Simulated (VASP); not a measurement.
Computed with PBE GGA, VASP's PBE PAW potentials (set 64) (plane waves; VASP 6.6.1).

The input files of a VASP run:

**KPOINTS**
```
Automatic mesh
0
G
4 4 1
```

**POSCAR**
```
RbCl(100) slab
1
    4.7372197616    -0.0000000000    -0.0000000000
   -0.0000000000     4.7372197616     0.0000000000
    0.0000000000     0.0000000000    28.6711591559
Rb Cl
4 4
Direct
  0.0000000000   0.5000000000   0.3247510000
  0.5000000000   0.0000000000   0.4415840000
  0.0000000000   0.5000000000   0.5584160000
  0.5000000000   0.0000000000   0.6752490000
  0.0000000000   0.5000000000   0.4415840000
  0.5000000000   0.0000000000   0.3247510000
  0.0000000000   0.5000000000   0.6752490000
  0.5000000000   0.0000000000   0.5584160000
```

INCAR:
```
# general
SYSTEM  = RbCl(100) slab
PREC    = Normal
ENCUT   = 400
LREAL   = .FALSE.   # projection in real space or not
LASPH   = .TRUE.   # aspherical one-centre terms

# electronic loop
EDIFF   = 1E-5   # SCF stop (eV)
NELM    = 100
NELMIN  = 4
ALGO    = Normal   # blocked Davidson
LMAXMIX = 4   # l cut-off of mixed one-centre charges

# smearing
ISMEAR  = 0
SIGMA   = 0.05   # width (eV)

# functional
GGA     = PE

# ions
IBRION  = 2
NSW     = 50
ISIF    = 2   # forces and stress, cell fixed
EDIFFG  = -0.03   # ionic stop

# output
LWAVE   = .TRUE.
LCHARG  = .FALSE.

# other
LDIPOL  = .TRUE.
IDIPOL  = 3
DIPOL   = 0.5 0.5 0.5
```

POTCAR, in this order: Rb_sv Cl (PBE.64 set). Program: vasp_std.

The run wrote:

**OSZICAR**
```
       N       E                     dE             d eps       ncg     rms          rms(c)
DAV:   1     0.528827287474E+03    0.52883E+03   -0.21647E+04   512   0.105E+03
DAV:   2     0.583946395988E+02   -0.47043E+03   -0.45974E+03   636   0.252E+02
DAV:   3    -0.258213342929E+02   -0.84216E+02   -0.83988E+02   606   0.103E+02
DAV:   4    -0.283068076710E+02   -0.24855E+01   -0.24809E+01   528   0.228E+01
DAV:   5    -0.284294698042E+02   -0.12266E+00   -0.12264E+00   778   0.376E+00    0.586E+00
DAV:   6    -0.266463565132E+02    0.17831E+01   -0.38516E+00   528   0.572E+00    0.469E+00
DAV:   7    -0.264589832701E+02    0.18737E+00   -0.68535E-01   624   0.245E+00    0.331E+00
DAV:   8    -0.264222936941E+02    0.36690E-01   -0.13212E-01   528   0.175E+00    0.562E-01
DAV:   9    -0.264105519242E+02    0.11742E-01   -0.64377E-02   608   0.801E-01    0.307E-01
DAV:  10    -0.264063002933E+02    0.42516E-02   -0.12180E-02   528   0.460E-01    0.212E-01
DAV:  11    -0.264031628692E+02    0.31374E-02   -0.86240E-03   568   0.313E-01    0.739E-02
DAV:  12    -0.264040881123E+02   -0.92524E-03   -0.10957E-03   656   0.128E-01    0.590E-02
DAV:  13    -0.264054198985E+02   -0.13318E-02   -0.13585E-03   522   0.118E-01    0.491E-02
DAV:  14    -0.264057691386E+02   -0.34924E-03   -0.26068E-04   554   0.514E-02    0.290E-02
DAV:  15    -0.264068339206E+02   -0.10648E-02   -0.11924E-04   450   0.427E-02    0.124E-02
DAV:  16    -0.264073972960E+02   -0.56338E-03   -0.51566E-05   474   0.254E-02    0.814E-03
DAV:  17    -0.264076050151E+02   -0.20772E-03   -0.13049E-05   382   0.123E-02    0.436E-03
DAV:  18    -0.264078571499E+02   -0.25213E-03   -0.35642E-05   454   0.163E-02    0.284E-03
DAV:  19    -0.264079074152E+02   -0.50265E-04   -0.46060E-06   360   0.646E-03    0.175E-03
DAV:  20    -0.264079519967E+02   -0.44582E-04   -0.26645E-06   324   0.457E-03    0.150E-03
DAV:  21    -0.264079751254E+02   -0.23129E-04   -0.12950E-06   318   0.295E-03    0.703E-04
DAV:  22    -0.264079994532E+02   -0.24328E-04   -0.15191E-06   312   0.311E-03    0.711E-04
DAV:  23    -0.264080035019E+02   -0.40487E-05   -0.54749E-07   318   0.178E-03
   1 F= -.26408004E+02 E0= -.26408004E+02  d E =-.264080E+02
       N       E                     dE             d eps       ncg     rms          rms(c)
DAV:   1    -0.264082338865E+02   -0.23443E-03   -0.31272E-02   522   0.668E-01    0.492E-02
DAV:   2    -0.264083123762E+02   -0.78490E-04   -0.87065E-04   510   0.135E-01    0.208E-02
DAV:   3    -0.264083114232E+02    0.95295E-06   -0.38397E-05   452   0.209E-02    0.134E-02
DAV:   4    -0.264083094271E+02    0.19961E-05   -0.94893E-06   300   0.133E-02
   2 F= -.26408309E+02 E0= -.26408309E+02  d E =-.305925E-03
       N       E                     dE             d eps       ncg     rms          rms(c)
DAV:   1    -0.264083070354E+02    0.43878E-05   -0.28070E-01   510   0.200E+00    0.146E-01
DAV:   2    -0.264090126684E+02   -0.70563E-03   -0.78069E-03   528   0.405E-01    0.631E-02
DAV:   3    -0.264090070733E+02    0.55952E-05   -0.37170E-04   628   0.631E-02    0.417E-02
DAV:   4    -0.264089917811E+02    0.15292E-04   -0.60789E-05   458   0.335E-02    0.244E-02
DAV:   5    -0.264089926178E+02   -0.83669E-06   -0.20025E-05   418   0.203E-02
   3 F= -.26408993E+02 E0= -.26408993E+02  d E =-.989116E-03
```

### OUTCAR
```
------------------------ aborting loop because EDIFF is reached ----------------------------------------
  FORCE on cell =-STRESS in cart. coord.  units (eV):
  Direction    XX          YY          ZZ          XY          YZ          ZX
  --------------------------------------------------------------------------------------
  Total       -0.7961720     -0.7961720     -0.2609105      0.0000000      0.0000000      0.0000000
  in kB       -1.9825545     -1.9825545     -0.6496953      0.0000000      0.0000000      0.0000000
  external PRESSURE =      -1.5382681 kB  Pullay stress =       0.0000000 kB
  volume of cell :      643.42
      direct lattice vectors                 reciprocal lattice vectors
     4.737219762  0.000000000  0.000000000     0.211094281  0.000000000  0.000000000
     0.000000000  4.737219762  0.000000000     0.000000000  0.211094281  0.000000000
     0.000000000  0.000000000 28.671159156     0.000000000  0.000000000  0.034878255
 POSITION                                       TOTAL-FORCE (eV/Angst)
 -----------------------------------------------------------------------------------
      0.00000      2.36861      9.31967        -0.000000      0.000000      0.028744
      2.36861      0.00000     12.65770         0.000000     -0.000000     -0.012814
      0.00000      2.36861     16.01346         0.000000      0.000000      0.012814
      2.36861      0.00000     19.35149        -0.000000     -0.000000     -0.028744
      0.00000      2.36861     12.65460        -0.000000      0.000000     -0.015131
      2.36861      0.00000      9.30923        -0.000000     -0.000000     -0.002495
      0.00000      2.36861     19.36193        -0.000000     -0.000000      0.002495
      2.36861      0.00000     16.01656        -0.000000      0.000000      0.015131
 -----------------------------------------------------------------------------------
    total drift:                                0.000000      0.000000      0.000000
  FREE ENERGIE OF THE ION-ELECTRON SYSTEM (eV)
  ---------------------------------------------------
  free  energy   TOTEN  =       -26.4089926178 eV

  energy  without entropy=      -26.4089926178  energy(sigma->0) =      -26.40899262

 reached required accuracy - stopping structural energy minimisation
```
(Selected blocks of OUTCAR.)

**CONTCAR**
```
RbCl(100) slab
   1.00000000000000
     4.7372197615999996    0.0000000000000000    0.0000000000000000
     0.0000000000000000    4.7372197615999996    0.0000000000000000
     0.0000000000000000    0.0000000000000000   28.6711591558999999
  Rb              Cl
     4     4
Direct
     0.0000000000000000    0.5000000000000000    0.3250537660100698
     0.5000000000000000    0.0000000000000000    0.4414783712460866
     0.0000000000000000    0.5000000000000000    0.5585216287539133
     0.5000000000000000    0.0000000000000000    0.6749462339899303
     0.0000000000000000    0.5000000000000000    0.4413702595951920
     0.5000000000000000    0.0000000000000000    0.3246895929675972
     0.0000000000000000    0.5000000000000000    0.6753104070324029
     0.5000000000000000    0.0000000000000000    0.5586297404048080
```

### OUTCAR
```
 val. band max:       -4.0950336448   @ k =   0.0000   0.0000   0.0000

 cond. band min:       0.6037370790   @ k =   0.0000   0.0000   0.0000


 Fermi energy:        -3.8709204436

 k-point     1 :       0.0000    0.0000    0.0000
  band No.  band energies     occupation
      1     -28.4778      2.00000
      2     -28.4778      2.00000
      3     -28.2242      2.00000
      4     -28.2166      2.00000
      5     -16.1624      2.00000
      6     -16.1431      2.00000
      7     -15.9469      2.00000
      8     -15.9451      2.00000
      9     -12.6592      2.00000
     10     -12.6415      2.00000
     11     -12.5354      2.00000
     12     -12.5354      2.00000
     13     -12.5350      2.00000
     14     -12.5350      2.00000
     15     -12.3646      2.00000
     16     -12.3389      2.00000
     17     -12.3389      2.00000
     18     -12.2985      2.00000
     19     -12.2985      2.00000
     20     -12.2776      2.00000
     21      -4.6108      2.00000
     22      -4.5472      2.00000
     23      -4.2896      2.00000
     24      -4.2896      2.00000
     25      -4.2778      2.00000
     26      -4.2427      2.00000
     27      -4.2427      2.00000
     28      -4.1815      2.00000
     29      -4.0992      2.00000
     30      -4.0992      2.00000
     31      -4.0950      2.00000
     32      -4.0950      2.00000
     33       0.6037      0.00000
     34       0.8511      0.00000
     35       1.4595      0.00000
     36       2.0249      0.00000
     37       2.0931      0.00000
     38       2.1519      0.00000

 k-point     2 :       0.2500    0.0000    0.0000
  band No.  band energies     occupation
      1     -28.4758      2.00000
      2     -28.4758      2.00000
      3     -28.2211      2.00000
      4     -28.2157      2.00000
      5     -16.1800      2.00000
      6     -16.1664      2.00000
      7     -15.9715      2.00000
      8     -15.9702      2.00000
      9     -12.6460      2.00000
     10     -12.6343      2.00000
...
```

The cell is a thin slab with vacuum, built from RbCl (rock salt): (100) face.
